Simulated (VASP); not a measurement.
Method: LDA (Ceperley-Alder, Perdew-Zunger), VASP's LDA PAW potentials (set 64) (plane waves; VASP).

A VASP calculation is set up with these files.

**KPOINTS**
```
Automatic mesh
0
gamma
 12 12 12
0 0 0
```

### POSCAR
```
PdIn
1
    3.1582903736    -0.0000000000     0.0000000000
   -0.0000000000     3.1582903736     0.0000000000
   -0.0000000000    -0.0000000000     3.1582903736
In Pd
1 1
Direct
  0.5000000000   0.5000000000   0.5000000000
  0.0000000000   0.0000000000   0.0000000000
```

INCAR:
```
! general
SYSTEM =PdIn
PREC   =Accurate
ENCUT  =500
LREAL  =.False.
LASPH  =.True.

! electronic loop
EDIFF  =1E-6
NELM   =100
ALGO   =Normal
LMAXMIX=4

! smearing
ISMEAR =1
SIGMA  =0.1

! ions
IBRION =2
NSW    =40
ISIF   =3
EDIFFG =-0.02
PSTRESS=100

! output
LWAVE  =.False.
LCHARG =.False.
```

POTCAR, in this order: In_d Pd (LDA.64 set). Program: vasp_std.

Unless said otherwise, spin-orbit coupling is left out, though it shifts the bands of the heavy elements here.

Problem. Predict the energy per atom (σ→0), pressure, band gap (on the k-mesh).

Solution. 
```json
{
  "energy per atom (σ→0)": "-5.372 eV/atom",
  "band gap (on the k-mesh)": "none (metal, semimetal or under 0.01 eV)",
  "pressure": "10.08 GPa"
}
```

OSZICAR:
```
...
DAV:   5    -0.110408250358E+02   -0.57770E-02   -0.57769E-02  3799   0.226E+00    0.890E+00
DAV:   6    -0.108082099872E+02    0.23262E+00   -0.55860E-01  2933   0.112E+01    0.416E+00
DAV:   7    -0.107552120614E+02    0.52998E-01   -0.84003E-02  3386   0.643E+00    0.176E+00
DAV:   8    -0.107448888256E+02    0.10323E-01   -0.20288E-02  3024   0.142E+00    0.483E-01
DAV:   9    -0.107436764145E+02    0.12124E-02   -0.20802E-03  3262   0.903E-01    0.886E-02
DAV:  10    -0.107436449395E+02    0.31475E-04   -0.57443E-05  3416   0.151E-01    0.422E-02
DAV:  11    -0.107436440665E+02    0.87308E-06   -0.41754E-06  2924   0.219E-02
   1 F= -.87773630E+01 E0= -.87773957E+01  d E =-.877736E+01
```

The compound is PdIn in the CsCl type structure. It was relaxed first under an external pressure of 10 GPa. With PSTRESS set, F and E0 in the last OSZICAR line include the PV term and so are enthalpies, while the energy per atom above leaves it out. The electron count is odd and the run is not spin-polarised, which forces a metal.
